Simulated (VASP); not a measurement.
# BeBi3 (Pm-3m) in VASP: single point with LDA

Aim: the single point of BeBi3 with LDA.

Everything below comes from runs of VASP 6.6.1. Logs are shortened: lines on timing, memory, paths and dates and some standing lists are left out, and cuts for length are marked.

### Step 1. The structure

The structure is cubic, space group Pm-3m (No. 221). The conventional cell has a = 4.446 Å, b = 4.446 Å, c = 4.446 Å, α = 90.00°, β = 90.00°, γ = 90.00°. Be (site symmetry m-3m) is surrounded by 12 Bi at 3.14 Å. Around Bi (site symmetry 4/mmm) lie 4 Be at 3.14 Å and 8 Bi at 3.14 Å.

The cell was built by a generator and needn't be a form met in nature.

### Step 2. Single point, LDA

Contents of INCAR:

```
SYSTEM = BeBi3
PREC = Accurate ; ENCUT = 520
EDIFF = 1E-6 ; ISMEAR = 0
SIGMA = 0.1 ; LREAL = .False.
LASPH = .True. ; NELM = 100
ALGO = Normal ; ISIF = 2
LWAVE = .False. ; LCHARG = .False.
NBANDS = 32
```

Contents of KPOINTS:

```
regular mesh
0
Gamma
  4 4 4
  0 0 0
```

Contents of POSCAR:

```
BeBi3
1.0
    4.4456600000      0.0000000000      0.0000000000
    0.0000000000      4.4456600000      0.0000000000
    0.0000000000      0.0000000000      4.4456600000
Be Bi
1 3
Direct
    0.0000000000      0.0000000000      0.0000000000
    0.5000000000      0.5000000000      0.0000000000
    0.5000000000      0.0000000000      0.5000000000
    0.0000000000      0.5000000000      0.5000000000
```

Potentials or basis: VASP PAW LDA potentials, release 64 (Be, Bi_d).

Started as:

```
cat potpaw_LDA.64/Be/POTCAR potpaw_LDA.64/Bi_d/POTCAR > POTCAR
mpirun -np 1 vasp_std > vasp.out
```

OUTCAR:

```text
SYSTEM = BeBi3
   PREC = Accurate
   ENCUT = 520
   EDIFF = 1E-6
   ISMEAR = 0
   LREAL = .False.
   LASPH = .True.
   NELM = 100
   ISIF = 2

 ion  position               nearest neighbor table
   1  0.000  0.000  0.000-   2 3.14   3 3.14   4 3.14   3 3.14   4 3.14   2 3.14   4 3.14   4 3.14
                             2 3.14   3 3.14   3 3.14   2 3.14
   2  0.500  0.500  0.000-   1 3.14   3 3.14   4 3.14   3 3.14   4 3.14   1 3.14   3 3.14   3 3.14
                             1 3.14   4 3.14   4 3.14   1 3.14
   3  0.500  0.000  0.500-   1 3.14   2 3.14   4 3.14   1 3.14   2 3.14   2 3.14   4 3.14   2 3.14
                             1 3.14   4 3.14   1 3.14   4 3.14
   4  0.000  0.500  0.500-   1 3.14   2 3.14   3 3.14   1 3.14   2 3.14   1 3.14   3 3.14   1 3.14
                             2 3.14   3 3.14   2 3.14   3 3.14

  LATTYP: Found a simple cubic cell.
 ALAT       =     4.4456600000

  Lattice vectors:

 A1 = (   4.4456600000,   0.0000000000,   0.0000000000)
 A2 = (   0.0000000000,   4.4456600000,   0.0000000000)
 A3 = (   0.0000000000,   0.0000000000,   4.4456600000)

Analysis of symmetry for initial positions (statically):
=====================================================================
 Subroutine PRICEL returns:
 Original cell was already a primitive cell.

 Routine SETGRP: Setting up the symmetry group for a
 simple cubic supercell.

 Subroutine GETGRP returns: Found 48 space group operations
 (whereof 48 operations were pure point group operations)
 out of a pool of 48 trial point group operations.

The static configuration has the point symmetry O_h .

Analysis of symmetry for dynamics (positions and initial velocities):
=====================================================================
 Subroutine PRICEL returns:
 Original cell was already a primitive cell.

 Routine SETGRP: Setting up the symmetry group for a
 simple cubic supercell.

 Subroutine GETGRP returns: Found 48 space group operations
 (whereof 48 operations were pure point group operations)
 out of a pool of 48 trial point group operations.

The dynamic configuration has the point symmetry O_h .

 Subroutine INISYM returns: Found 48 space group operations
 (whereof 48 operations are pure point group operations),
 and found     1 'primitive' translations

----------------------------------------------------------------------------------------

                                     Primitive cell

[... 79 lines left out ...]
   EDIFF  = 0.1E-05   stopping-criterion for ELM
   LREAL  =      F    real-space projection
   EDIFFG = 0.1E-04   stopping-criterion for IOM
   NSW    =      0    number of steps for IOM
   IBRION =     -1    ionic relax: 0-MD 1-quasi-New 2-CG
   NFREE  =      0    steps in history (QN), initial steepest desc. (CG)
   ISIF   =      2    stress and relaxation
   ISYM   =      2    0-nonsym 1-usesym 2-fastsym
   POTIM  = 0.5000    time-step for ionic-motion
   TEBEG  =    0.0;   TEEND  =   0.0 temperature during run
   PSTRESS=    0.0 pullay stress
   NELECT =      47.0000    total number of electrons
   NUPDOWN=      -1.0000    fix difference up-down
   EMIN   =  10.00;   EMAX   =-10.00  energy-range for DOS
   EFERMI =   0.00;   METHOD = LEGACY
   ISMEAR =     0;   SIGMA  =   0.10  broadening in eV -4-tet -1-fermi 0-gaus
   EFERMI_NEDOS =   21; number of points for ismear=-14 and -15
   IALGO  =     38    algorithm
   IMIX   =      4    mixing-type and parameters
     AMIX     =   0.40;   BMIX     =  1.00
     AMIX_MAG =   1.60;   BMIX_MAG =  1.00
  volume/ion in A,a.u.               =      21.97       148.23
  Fermi-wavevector in a.u.,A,eV,Ry     =   1.328937  2.511328 24.028905  1.766075
  Thomas-Fermi vector in A             =   2.458137
   LORBIT       =      0    0 simple, 1 ext, 2 COOP (PROOUT), +10 PAW based schemes
   GGA     = CA    functional components
   LHFCALC =     F    Hartree Fock is set to
   AEXX    =    0.0000 exact exchange contribution
   IVDW    =     0    specifies the selected vdW correction
   LEPSILON=     F    determine dielectric tensor
   LRPA    =     F    only Hartree local field effects (RPA)
 non-spin polarized calculation
 Gauss-broadening in eV      SIGMA  =   0.10
  energy-cutoff  :      520.00
  volume of cell :       87.86
 maximum number of plane-waves:      2392
 NGX is ok and might be reduce to    36
   NGX = 17   NGY = 17   NGZ = 17

 number of electron      46.9999984 magnetization

 Free energy of the ion-electron system (eV)
  ---------------------------------------------------
  ext. energy  EPLUGINS =         0.00000000
  ---------------------------------------------------
  free energy    TOTEN  =       -14.58513624 eV

  energy without entropy =      -14.55266962  energy(sigma->0) =      -14.56890293

 E-fermi :   9.6810     XC(G=0): -11.2323

 val. band max:        9.6289555915   @ k =   0.2500   0.0000   0.0000
 cond. band min:       9.6902647863   @ k =   0.2500   0.2500   0.0000
 fundamental gap:      0.0613091948
 Fermi energy:         9.6810399711

 k-point     1 :       0.0000    0.0000    0.0000
  band No.  band energies     occupation
      1     -13.7568      2.00000
      2     -13.7568      2.00000
      3     -13.7568      2.00000
      4     -13.7343      2.00000
      5     -13.4917      2.00000
      6     -13.4917      2.00000
[... 339 lines left out ...]
     31      15.9447      0.00000
     32      18.8891      0.00000

------------------------ aborting loop because EDIFF is reached ----------------------------------------

  FORCE on cell =-STRESS in cart. coord.  units (eV):
  Direction    XX          YY          ZZ          XY          YZ          ZX
  --------------------------------------------------------------------------------------
  -------------------------------------------------------------------------------------
  Total        8.2838381      8.2838381      8.2838381      0.0000000      0.0000000     -0.0000000
  in kB      151.0544234    151.0544234    151.0544234      0.0000000      0.0000000     -0.0000000
  external PRESSURE =     151.0544234 kB  Pullay stress =       0.0000000 kB

 VOLUME and BASIS-vectors are now :
 -----------------------------------------------------------------------------
  energy-cutoff  :      520.00
  volume of cell :       87.86
      direct lattice vectors                 reciprocal lattice vectors
     4.445660000  0.000000000  0.000000000     0.224938479  0.000000000  0.000000000
     0.000000000  4.445660000  0.000000000     0.000000000  0.224938479  0.000000000
     0.000000000  0.000000000  4.445660000     0.000000000  0.000000000  0.224938479

 POSITION                                       TOTAL-FORCE (eV/Angst)
 -----------------------------------------------------------------------------------
      0.00000      0.00000      0.00000         0.000000      0.000000      0.000000
      2.22283      2.22283      0.00000         0.000000      0.000000      0.000000
      2.22283      0.00000      2.22283         0.000000      0.000000      0.000000
      0.00000      2.22283      2.22283         0.000000      0.000000      0.000000
 -----------------------------------------------------------------------------------
    total drift:                                0.000000      0.000000      0.000000

  FREE ENERGIE OF THE ION-ELECTRON SYSTEM (eV)
  ---------------------------------------------------
  free  energy   TOTEN  =       -14.5851362419 eV

  energy  without entropy=      -14.5526696213  energy(sigma->0) =      -14.56890293
```

stdout:

```text
POSCAR found type information on POSCAR BeBi
 POSCAR found :  2 types and       4 ions
 scaLAPACK will be used
 LDA part: xc-table for (Slater(with rela. corr.)+CA(PZ))
 , standard interpolation
 POSCAR, INCAR and KPOINTS ok, starting setup
 FFT: planning ... GRIDC
 FFT: planning ... GRID_SOFT
 FFT: planning ... GRID
 WAVECAR not read
 entering main loop
```

It took 18 s on 1 thread of AMD EPYC 9R45 (Zen 5), shared host; peak memory 0.14 GiB.

Results:

- Free energy: -14.5851 eV
- Pressure: 15.1 GPa
- Band gap on the k mesh: none (metal or under the smearing width)

Levels at points of the mesh, in eV from the Fermi level:
```tsv
k point	band 21	band 22	band 23	band 24	band 25	band 26
(0.00, 0.00, 0.00)	-5.16	-1.54	1.36	1.36	1.36	1.95
(0.50, 0.00, 0.00)	-2.95	-1.95	-1.95	-0.98	-0.79	3.00
(0.50, 0.50, 0.00)	-1.36	-1.36	-1.28	-0.90	-0.90	1.25
(0.50, 0.50, 0.50)	-5.80	-5.80	-2.47	5.31	5.31	5.92
```

Caveat: so large a pressure means that the cell lies far from this level's equilibrium, or that cutoff or potentials fall short; spin-orbit coupling is left out, which moves the levels of the heavy elements.
